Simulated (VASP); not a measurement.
Calculation: PBE GGA, VASP's PBE PAW potentials (set 64) (plane waves; VASP 6.6.1).

Input for VASP

### POSCAR
```
ZrS2
1
    1.8409804076    -3.1886716243     0.0000000000
    1.8409804076     3.1886716243    -0.0000000000
   -0.0000000000     0.0000000000     6.4114599531
Zr S
1 2
Direct
  0.0000000000   0.0000000000   1.0000000000
  0.3333330000   0.6666670000   0.2261178927
  0.6666670000   0.3333330000   0.7738821073
```

KPOINTS:
```
Automatic mesh
0
Gamma
  8 8 4
```

### INCAR
```
! general
SYSTEM  = ZrS2
PREC    = Accurate
ENCUT   = 400
LREAL   = .FALSE.
LASPH   = .TRUE.

! electronic loop
EDIFF   = 1E-6
NELM    = 100
ALGO    = Normal
LMAXMIX = 4

! smearing
ISMEAR  = 0
SIGMA   = 0.05

! functional
GGA     = PE

! ions
IBRION  = 2
NSW     = 60
ISIF    = 3
EDIFFG  = -0.01

! output
LWAVE   = .FALSE.
LCHARG  = .FALSE.
```

POTCAR, in this order: Zr_sv S (PBE.64 set). Program: vasp_std.

Energy and stress use the plane-wave basis of the starting cell. Without a dispersion term in the relaxation, distances and binding between the weakly bound layers, chains or molecules are unreliable, and so is what depends on them.

Predict the energy per atom (σ→0), volume per atom.

The energy per atom (σ→0) is -689.5 kJ/mol of atoms and the volume per atom is 25.63 Å^3/atom.

File OSZICAR:
```
...
       N       E                     dE             d eps       ncg     rms          rms(c)
DAV:   1    -0.214392573139E+02   -0.68077E-03   -0.38600E-02  1128   0.153E+00    0.211E-01
DAV:   2    -0.214387609359E+02    0.49638E-03   -0.23866E-03  1184   0.428E-01    0.948E-02
DAV:   3    -0.214386322256E+02    0.12871E-03   -0.42431E-04  1680   0.140E-01    0.419E-02
DAV:   4    -0.214386273382E+02    0.48874E-05   -0.57610E-05  1728   0.424E-02    0.233E-02
DAV:   5    -0.214386284827E+02   -0.11445E-05   -0.19937E-05  1848   0.256E-02    0.163E-02
DAV:   6    -0.214386281098E+02    0.37291E-06   -0.64452E-06  1672   0.140E-02
  10 F= -.21438628E+02 E0= -.21438628E+02  d E =-.513695E-04
```

The compound is ZrS2 in the 1T layered structure. This run relaxes it. Symmetry was kept, so distortions that lower it aren't found. The start is the result of an earlier pass. The energy hardly changes while the cell grows from 75.27 to 76.89 Å^3, so the final volume depends on where the relaxation stops and is only loosely determined.
